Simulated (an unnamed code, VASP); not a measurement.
# Cross-check of CdAsPd3 between VASP and the unnamed code, part 2 of 2

One calculation is typed for both programs; each brings its own data sets. How far apart do they land? The cell is taken from a series of runs on this material, whose earlier steps may have relaxed, scaled, displaced or heated it; both programs get it as it stands.

VASP 6.6.1 and the unnamed code.

So far: The structure; the unnamed code: relaxation of cell and atoms, PBE; VASP: relaxation of cell and atoms, PBE.

## (3) VASP: relaxation of cell and atoms, PBE (continued)

Level of this step: VASP Kohn-Sham DFT of a periodic cell, PBE, VASP PAW PBE potentials, recommended; plane waves and PAW (Cd, Pd, As) (VASP).

Numbers of over 12 decimals in the logs are rounded to 6 here.

From OUTCAR (step 3):

```text
 ion  position               nearest neighbor table
   1  0.000  0.000  0.000-   2 3.03   3 3.03   4 3.03   3 3.03   4 3.03   2 3.03   4 3.03   4 3.03
                             2 3.03   3 3.03   3 3.03   2 3.03
   2  0.500  0.500  0.000-   5 2.14   5 2.14   4 3.03   1 3.03   3 3.03   4 3.03   3 3.03   1 3.03
                             3 3.03   3 3.03   1 3.03   4 3.03   4 3.03   1 3.03
   3  0.500  0.000  0.500-   5 2.14   5 2.14   4 3.03   1 3.03   1 3.03   2 3.03   2 3.03   4 3.03
                             2 3.03   2 3.03   1 3.03   4 3.03   1 3.03   4 3.03
   4  0.000  0.500  0.500-   5 2.14   5 2.14   3 3.03   1 3.03   1 3.03   2 3.03   1 3.03   3 3.03
                             1 3.03   2 3.03   3 3.03   2 3.03   2 3.03   3 3.03
   5  0.500  0.500  0.500-   2 2.14   3 2.14   4 2.14   2 2.14   3 2.14   4 2.14

----------------------------------------------------------------------------------------

  volume of cell :      78.5677

  direct lattice vectors                    reciprocal lattice vectors
     4.283000000  0.000000000  0.000000000     0.233481205  0.000000000  0.000000000
     0.000000000  4.283000000  0.000000000     0.000000000  0.233481205  0.000000000
     0.000000000  0.000000000  4.283000000     0.000000000  0.000000000  0.233481205

 Following reciprocal coordinates:
            Coordinates               Weight
  0.000000  0.000000  0.000000      1.000000
  0.166667  0.000000  0.000000      6.000000
  0.333333  0.000000  0.000000      6.000000
  0.500000  0.000000  0.000000      3.000000
  0.166667  0.166667  0.000000     12.000000
  0.333333  0.166667  0.000000     24.000000
  0.500000  0.166667  0.000000     12.000000
  0.333333  0.333333  0.000000     12.000000
  0.500000  0.333333  0.000000     12.000000
  0.500000  0.500000  0.000000      3.000000
[...]
19       3.3755      2.00000
     20       3.4945      2.00000
     21       3.6228      2.00000
     22       3.8029      2.00000
     23       4.6808      2.00000
     24       5.7331      0.00413
     25       6.6326      0.00000
     26       7.9030      0.00000
     27       8.7758      0.00000
     28      10.0675      0.00000

 k-point    14 :       0.3333    0.3333    0.1667
  band No.  band energies     occupation
      1      -6.7200      2.00000
      2      -3.0198      2.00000
      3      -3.0065      2.00000
      4      -2.9924      2.00000
      5      -2.9765      2.00000
      6      -2.9482      2.00000
      7      -0.5685      2.00000
      8      -0.4603      2.00000
      9       0.3434      2.00000
     10       1.2670      2.00000
     11       2.2087      2.00000
     12       2.2221      2.00000
     13       2.3391      2.00000
     14       2.5385      2.00000
     15       2.7458      2.00000
     16       2.8905      2.00000
     17       3.0088      2.00000
     18       3.1380      2.00000
     19       3.1572      2.00000
     20       3.6047      2.00000
     21       3.6883      2.00000
     22       3.8666      2.00000
     23       4.8019      1.99999
     24       5.5331      0.20306
     25       6.2385      0.00000
     26       8.1088      0.00000
     27       8.9420      0.00000
     28       9.5603      0.00000

 k-point    15 :       0.5000    0.3333    0.1667
  band No.  band energies     occupation
      1      -6.5564      2.00000
      2      -3.0216      2.00000
      3      -3.0051      2.00000
      4      -2.9967      2.00000
      5      -2.9744      2.00000
      6      -2.9354      2.00000
      7      -0.9948      2.00000
      8      -0.5618      2.00000
      9       0.2607      2.00000
     10       1.4268      2.00000
     11       2.2814      2.00000
     12       2.2932      2.00000
     13       2.3999      2.00000
     14       2.4679      2.00000
     15       2.7257      2.00000
     16       2.9881      2.00000
     17       3.0214      2.00000
     18       3.0652      2.00000
     19       3.0897      2.00000
     20       3.6428      2.00000
     21       3.7446      2.00000
     22       3.8828      2.00000
     23       4.6436      2.00000
     24       5.7097      0.00659
     25       6.0228      0.00001
     26       7.9121      0.00000
     27       9.1306      0.00000
     28       9.6837      0.00000

 k-point    16 :       0.5000    0.5000    0.1667
  band No.  band energies     occupation
      1      -6.3856      2.00000
      2      -3.0162      2.00000
      3      -3.0081      2.00000
      4      -3.0081      2.00000
      5      -2.9705      2.00000
      6      -2.9243      2.00000
      7      -1.0376      2.00000
      8      -1.0376      2.00000
      9       0.1702      2.00000
     10       1.4766      2.00000
     11       2.3483      2.00000
     12       2.3483      2.00000
     13       2.5319      2.00000
     14       2.5319      2.00000
     15       2.9027      2.00000
     16       2.9127      2.00000
     17       2.9287      2.00000
     18       3.0661      2.00000
     19       3.0661      2.00000
     20       3.6110      2.00000
     21       3.6718      2.00000
     22       4.5274      2.00000
     23       4.6817      2.00000
     24       4.6817      2.00000
     25       6.1386      0.00000
     26       8.8442      0.00000
     27       8.8442      0.00000
     28       8.9578      0.00000

------------------------ aborting loop because EDIFF is reached ----------------------------------------

  FORCE on cell =-STRESS in cart. coord.  units (eV):
  Direction    XX          YY          ZZ          XY          YZ          ZX
  --------------------------------------------------------------------------------------
  augment   253.74176   253.74176   253.74176    -0.00000     0.00000    -0.00000
  -------------------------------------------------------------------------------------
  Total        0.0100346      0.0100346      0.0100346      0.0000000     -0.0000000     -0.0000000
  in kB        0.1590211      0.1590211      0.1590211      0.0000000     -0.0000000     -0.0000000
  external PRESSURE =       0.1590211 kB  Pullay stress =       0.0000000 kB

 VOLUME and BASIS-vectors are now :
 -----------------------------------------------------------------------------
  energy-cutoff  :      600.00
  volume of cell :      101.10
      direct lattice vectors                 reciprocal lattice vectors
     4.658557851 -0.000000000 -0.000000000     0.214658706  0.000000000  0.000000000
    -0.000000000  4.658557851  0.000000000     0.000000000  0.214658706 -0.000000000
    -0.000000000  0.000000000  4.658557851     0.000000000 -0.000000000  0.214658706

 POSITION                                       TOTAL-FORCE (eV/Angst)
 -----------------------------------------------------------------------------------
      0.00000      0.00000      0.00000         0.000000     -0.000000      0.000000
      2.32928      2.32928      0.00000         0.000000     -0.000000      0.000000
      2.32928      0.00000      2.32928        -0.000000      0.000000      0.000000
     -0.00000      2.32928      2.32928        -0.000000      0.000000      0.000000
      2.32928      2.32928      2.32928         0.000000     -0.000000      0.000000
 -----------------------------------------------------------------------------------
    total drift:                                0.000000      0.000000      0.000000

  FREE ENERGIE OF THE ION-ELECTRON SYSTEM (eV)
  ---------------------------------------------------
  free  energy   TOTEN  =       -21.2797928235 eV

  energy  without entropy=      -21.2646631413  energy(sigma->0) =      -21.27222798

 reached required accuracy - stopping structural energy minimisation

[... 4 further parts left out ...]
```

CONTCAR:

```
CdAsPd3
   1.00000000000000
     4.6585578507410732   -0.0000000000000000   -0.0000000000000000
    -0.0000000000000000    4.6585578507410732    0.0000000000000000
    -0.0000000000000000    0.0000000000000000    4.6585578507410732
  Cd              Pd              As
     1     3     1
Direct
     0.0000000000000000    0.0000000000000000    0.0000000000000000
     0.5000000000000000    0.5000000000000000    0.0000000000000000
     0.5000000000000000    0.0000000000000000    0.5000000000000000
     0.0000000000000000    0.5000000000000000    0.5000000000000000
     0.5000000000000000    0.5000000000000000    0.5000000000000000
```

## (4) Differences

Known differences besides the potentials themselves: the data sets hold 89 valence electrons in the unnamed code (on its default PAW (the set named soft_2) files) and 47 in VASP; the cutoff is 420 eV in the unnamed code and 600 eV in VASP; the unnamed code adds a Pulay correction to the stress that steers its cell, VASP none. Total energies have different zeros and are not compared.

Compared:

| quantity | unnamed code | VASP | difference |
| --- | --- | --- | --- |
| volume (Å³) | 100.89 | 101.10 | -0.21 % |
| edge a after relaxation, in the typed setting (Å) | 4.655 | 4.659 | -0.07 % |

## (5) Results

```yaml
difference_in_volume_relaxation_of_cell_and_atoms_pbe: -0.21 %
```

What this shows: The difference in volume is -0.21 % (relaxation of cell and atoms, PBE), within the 1.2 % picked in this series as the mark of a large difference, as far as the stopping tolerances let one tell. The data sets hold unlike numbers of valence electrons (89 in the unnamed code and 47 in VASP), so part of the differences may come from the potentials. Such differences can come from data sets, numerical settings and the points named under the comparisons, not from the functional's error against experiment.

Wall times of the underlying runs (cell relaxation, PBE, CdAsPd3, 5 atoms, k-mesh 6×6×6), on shared hosts:

| program | cutoff | hardware | wall time |
| --- | --- | --- | --- |
| VASP | 600 eV | 1 MPI rank of an x86-64 processor (model not recorded) | not given |
| unnamed code | 420 eV | 4 threads of Arm Neoverse V1 | 12 s |

[Lines on the potential files, build, host, timing and source positions are cut from VASP's logs without a mark.]

[Logs are printed without paths, hosts, clocks, repeated set-up lines and the standing remarks that a program may print on its own settings, such as how far it seeks lower states.]

[Hosts, paths, dates, database ids (printed as entryN), source tags and the programs' standing remarks are cut or masked in the printed files.]

[VASP runs that did not converge can be left out without a line of their own.]
